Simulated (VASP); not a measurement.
Calculation: PBEsol GGA, VASP's PBE PAW potentials (set 64) (plane waves; VASP).

VASP input:

### POSCAR
```
AgCl
1
   -0.0000000000     2.4933423441     2.4933423441
    2.4933423441     0.0000000000     2.4933423441
    2.4933423441     2.4933423441     0.0000000000
Ag Cl
1 1
Direct
  0.0000000000   0.0000000000   0.0000000000
  0.5000000000   0.5000000000   0.5000000000
```

### INCAR
```
ALGO = Normal
EDIFF = 1E-7
EDIFFG = -0.01
ENCUT = 480
GGA = PS
IBRION = 2
ISIF = 3
ISMEAR = 0
LASPH = .TRUE.
LCHARG = .FALSE.
LMAXMIX = 4
LREAL = .FALSE.
LWAVE = .FALSE.
NELM = 100
NSW = 40
PREC = Accurate
PSTRESS = 300
SIGMA = 0.05
SYSTEM = AgCl
```

KPOINTS:
```
Automatic mesh
0
Gamma
8 8 8
0 0 0
```

POTCAR, in this order: Ag Cl (PBE.64 set). Program: vasp_std.

Task: Estimate the energy per atom (σ→0) and band gap (on the k-mesh).

Result: 
| Quantity | Result |
|---|---|
| energy per atom (σ→0) | -2.694 eV/atom |
| band gap (on the k-mesh) | 0.93 eV |

### OSZICAR
```
...
DAV:   7    -0.539082211738E+01    0.82713E-02   -0.10143E-01   784   0.267E+00    0.271E+00
DAV:   8    -0.538874219065E+01    0.20799E-02   -0.41140E-03   799   0.841E-01    0.382E-01
DAV:   9    -0.538857559370E+01    0.16660E-03   -0.12711E-03   814   0.351E-01    0.703E-02
DAV:  10    -0.538858038536E+01   -0.47917E-05   -0.10233E-05   874   0.406E-02    0.330E-02
DAV:  11    -0.538858461621E+01   -0.42308E-05   -0.32093E-06   829   0.208E-02    0.552E-03
DAV:  12    -0.538858485713E+01   -0.24092E-06   -0.30807E-07   894   0.682E-03    0.206E-03
DAV:  13    -0.538858482506E+01    0.32061E-07   -0.39416E-08   442   0.253E-03
   1 F= 0.41620375E+00 E0= 0.41620375E+00  d E =0.416204E+00
```

The compound is AgCl in the rock salt structure. It was relaxed first under an external pressure of 30 GPa. Rock salt is hypothetical here, as real AgCl changes to other structures at lower pressures. F and E0 in the last line of OSZICAR include the pressure–volume term; the energy per atom in the table doesn't.
